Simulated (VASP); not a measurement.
These are PBE GGA, VASP's PBE PAW potentials (set 64) (plane waves; VASP 6.6.1) values and carry that method's errors.

The input files of a VASP run:

### POSCAR
```
RbGdSe2
1
    2.1398906693     1.2354666003     7.9888338976
   -2.1398906693     1.2354666003     7.9888338976
   -0.0000000000    -2.4709332006     7.9888338976
Rb Gd Se
1 1 2
Direct
  1.0000000000   0.0000000000   0.0000000000
  0.5000000000   0.5000000000   0.5000000000
  0.7676226251   0.7676226251   0.7676226251
  0.2323773749   0.2323773749   0.2323773749
```

**KPOINTS**
```
Regular mesh
0
Gamma
  6 6 6
0 0 0
```

INCAR:
```
# general
SYSTEM  = RbGdSe2
PREC    = Accurate
ENCUT   = 400
LREAL   = .False.
LASPH   = .True.

# electronic loop
EDIFF   = 1E-6
NELM    = 100
ALGO    = Normal
LMAXMIX = 6

# smearing
ISMEAR  = 0
SIGMA   = 0.05

# functional
GGA     = PE

# output
LWAVE   = .False.
LCHARG  = .True.
```

POTCAR, in this order: Rb_sv Gd_3 Se (PBE.64 set). Program: vasp_std.

Output of the run:

File OUTCAR:
```
 ion  position               nearest neighbor table
   1  0.000  0.000  0.000-   3 3.46   3 3.46   4 3.46   4 3.46   3 3.46   4 3.46   2 4.70   2 4.70
                             2 4.70   2 4.70   2 4.70   2 4.70
   2  0.500  0.500  0.500-   4 2.93   4 2.93   3 2.93   3 2.93   4 2.93   3 2.93   1 4.70   1 4.70
                             1 4.70   1 4.70   1 4.70   1 4.70
   3  0.768  0.768  0.768-   2 2.93   2 2.93   2 2.93   1 3.46   1 3.46   1 3.46
   4  0.232  0.232  0.232-   2 2.93   2 2.93   2 2.93   1 3.46   1 3.46   1 3.46
  LATTYP: Found a trigonal (rhomboedric) cell.
 ALAT       =     8.3622351582
 COS(alpha) =     0.8690310074
 Subroutine PRICEL returns:
 Original cell was already a primitive cell.
 Subroutine GETGRP returns: Found 12 space group operations
The static configuration has the point symmetry D_3d.
The dynamic configuration has the point symmetry D_3d.
 Subroutine INISYM returns: Found 12 space group operations
 Subroutine IBZKPT returns following result:
 Found     32 irreducible k-points:

 Following reciprocal coordinates:
            Coordinates               Weight
  0.000000  0.000000  0.000000      1.000000
  0.166667  0.000000 -0.000000      6.000000
  0.333333 -0.000000 -0.000000      6.000000
  0.500000  0.000000 -0.000000      3.000000
  0.166667  0.166667 -0.000000      6.000000
  0.333333  0.166667 -0.000000     12.000000
  0.500000  0.166667 -0.000000     12.000000
 -0.333333  0.166667  0.000000     12.000000
 -0.166667  0.166667  0.000000      6.000000
  0.333333  0.333333 -0.000000      6.000000
  0.500000  0.333333 -0.000000     12.000000
 -0.333333  0.333333  0.000000      6.000000
  0.500000  0.500000 -0.000000      3.000000
  0.166667  0.166667  0.166667      2.000000
  0.333333  0.166667  0.166667      6.000000
  0.500000  0.166667  0.166667      6.000000
 -0.333333  0.166667  0.166667      6.000000
 -0.166667  0.166667  0.166667      6.000000
  0.333333  0.333333  0.166667      6.000000
...
```

### OSZICAR
```
       N       E                     dE             d eps       ncg     rms          rms(c)
DAV:   1     0.144036966303E+03    0.14404E+03   -0.11511E+04  1216   0.112E+03
DAV:   2    -0.104803372988E+02   -0.15452E+03   -0.15018E+03  1621   0.247E+02
DAV:   3    -0.200136404820E+02   -0.95333E+01   -0.94895E+01  1602   0.552E+01
DAV:   4    -0.202371311755E+02   -0.22349E+00   -0.22321E+00  1748   0.834E+00
DAV:   5    -0.202426609840E+02   -0.55298E-02   -0.55294E-02  1681   0.107E+00    0.220E+01
DAV:   6    -0.195582496073E+02    0.68441E+00   -0.18056E+00  1360   0.527E+00    0.148E+01
DAV:   7    -0.195308860679E+02    0.27364E-01   -0.11876E+00  1432   0.497E+00    0.119E+00
DAV:   8    -0.195037650312E+02    0.27121E-01   -0.22772E-01  1484   0.230E+00    0.333E-01
DAV:   9    -0.195055484711E+02   -0.17834E-02   -0.12780E-02  1484   0.635E-01    0.307E-01
DAV:  10    -0.195059272204E+02   -0.37875E-03   -0.93536E-04  1617   0.158E-01    0.102E-01
DAV:  11    -0.195064109094E+02   -0.48369E-03   -0.59409E-04  1309   0.144E-01    0.669E-02
DAV:  12    -0.195064536020E+02   -0.42693E-04   -0.57922E-05  1523   0.417E-02    0.474E-02
DAV:  13    -0.195064645604E+02   -0.10958E-04   -0.34862E-05  1470   0.312E-02    0.140E-02
DAV:  14    -0.195064648413E+02   -0.28083E-06   -0.16183E-06  1168   0.710E-03
   1 F= -.19506465E+02 E0= -.19506465E+02  d E =-.554651E-17
```

OUTCAR:
```
------------------------ aborting loop because EDIFF is reached ----------------------------------------
  FORCE on cell =-STRESS in cart. coord.  units (eV):
  Direction    XX          YY          ZZ          XY          YZ          ZX
  --------------------------------------------------------------------------------------
  Total        0.0073644      0.0073644      0.0604586      0.0000000     -0.0000000      0.0000000
  in kB        0.0931083      0.0931084      0.7643835      0.0000000     -0.0000000      0.0000000
  external PRESSURE =       0.3168667 kB  Pullay stress =       0.0000000 kB
  volume of cell :      126.72
      direct lattice vectors                 reciprocal lattice vectors
     2.139890669  1.235466600  7.988833898     0.233656797  0.134901799  0.041724905
    -2.139890669  1.235466600  7.988833898    -0.233656797  0.134901799  0.041724905
     0.000000000 -2.470933201  7.988833898     0.000000000 -0.269803597  0.041724905
 POSITION                                       TOTAL-FORCE (eV/Angst)
 -----------------------------------------------------------------------------------
      0.00000      0.00000      0.00000         0.000000      0.000000      0.000000
      0.00000      0.00000     11.98325        -0.000000      0.000000      0.000000
      0.00000      0.00000     18.39723         0.000000      0.000000      0.012829
      0.00000      0.00000      5.56927         0.000000     -0.000000     -0.012829
 -----------------------------------------------------------------------------------
    total drift:                               -0.000000     -0.000000      0.000000
  FREE ENERGIE OF THE ION-ELECTRON SYSTEM (eV)
  ---------------------------------------------------
  free  energy   TOTEN  =       -19.5064648413 eV

  energy  without entropy=      -19.5064648413  energy(sigma->0) =      -19.50646484
```
(Selected blocks of OUTCAR.)

The 4f electrons are frozen in the core of the lanthanide potential, so 4f levels, which can set the real gap, and their magnetism are missing.

The structure comes from a computed database's RbGdSe2 entry (R-3m); how it stands against other phases isn't given here. It was relaxed first.
